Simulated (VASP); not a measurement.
A cell of CoAl (CsCl type) near equilibrium:

```
AlCo
1.0
    2.84983     0.00000     0.00000
    0.00000     2.84983     0.00000
    0.00000     0.00000     2.84983
Al Co
1 1
Direct
  0.50000   0.50000   0.50000
  0.00000   0.00000   0.00000
```

Calculation: PBE GGA, VASP's PBE PAW potentials (set 64) (plane waves; VASP).

| run | ΔE (meV/atom) | σxx | σyy | σzz | largest shear component, with its sign (GPa) | largest force (eV/Å) |
|---|---|---|---|---|---|---|
| as it is | 0.0 | 0.32 | 0.32 | 0.32 | 0.00 | 0.000 |
| after one change | 18.3 | 0.67 | 1.23 | 1.23 | 0.00 | 0.732 |
Stress is in GPa, positive when the cell is compressed.

**Question.** Which change was made?
A. atom 1 (Al) moved by 0.100 Å along x
B. biaxial strain of +3.0 % in the xy plane
C. uniaxial strain of +1.5 % along x
D. uniaxial strain of +0.5 % along z

**Answer.** A, atom 1 (Al) moved by 0.100 Å along x

The compound is CoAl in the CsCl type structure. The run is not spin-polarised, so no magnetic state was tried.
